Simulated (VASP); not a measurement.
Input of a VASP 6.6.1 run:

INCAR

```
SYSTEM = CsRe
PREC = Accurate
ENCUT = 600
EDIFF = 1E-7
ISMEAR = -1
SIGMA = 0.05
LREAL = .FALSE.
LASPH = .TRUE.
NELM = 100
ALGO = Fast
ISIF = 3
LWAVE = .FALSE.
LCHARG = .FALSE.
GGA = PS
IBRION = 2
NSW = 40
EDIFFG = -0.01
PSTRESS = 50
```

The input KPOINTS:

```
regular mesh
0
G
  7 7 7
  0 0 0
```

Contents of POSCAR:

```
CsRe
1.0
    0.0000000000      3.4223023900      3.4223023900
    3.4223023900      0.0000000000      3.4223023900
    3.4223023900      3.4223023900      0.0000000000
Cs Re
1 1
Direct
    0.2500000000      0.2500000000      0.2500000000
    0.5000000000      0.5000000000      0.5000000000
```

Potentials or basis: VASP PAW PBE potentials, release 64 (Cs_sv, Re).

The run is started by

```bash
$ cat potpaw_PBE.64/Cs_sv/POTCAR potpaw_PBE.64/Re/POTCAR > POTCAR
$ mpirun -np 1 vasp_std > vasp.out
```

Question: Estimate the space group after relaxing (to 0.05 Å).

Answer: F-43m (No. 216).

Question: What does it give for the relaxed cell?

Answer: a = 4.253 Å, b = 4.253 Å, c = 4.253 Å, α = 60.00°, β = 60.00°, γ = 60.00°.

Question: Estimate the relaxed volume.

Answer: 27.20 Å³/atom.

Question: What does it give for the band gap on the k mesh?

Answer: None (metal or under the smearing width).

The path:
```csv
step,energy change (eV),largest force (eV/Å),pressure (GPa),volume (Å³)
1,0.0000,0.0000,-2.94,80.17
2,-0.3069,0.0000,0.61,59.25
3,-0.2375,0.0000,4.75,54.59
4,-0.2235,0.0000,5.34,54.14
5,-0.2383,0.0000,4.70,54.62
6,-0.2315,0.0000,5.01,54.39
```

Caveat: the cell is relaxed towards a set pressure, so the enthalpy falls and the energy may rise; the volume moved by over 15 % at a fixed basis, so the end points are rough; the PAW data sets were made with another functional, which shifts forces and pressure a little. The run has no spin-orbit coupling, so splittings on Cs, Re are missing.

Cost: the PBEsol cell relaxation behind this (2 atoms in its input) took 2.9 min of wall time on one MPI rank of Intel Xeon Platinum 8488C (Sapphire Rapids). The host was shared, so the time is rough.
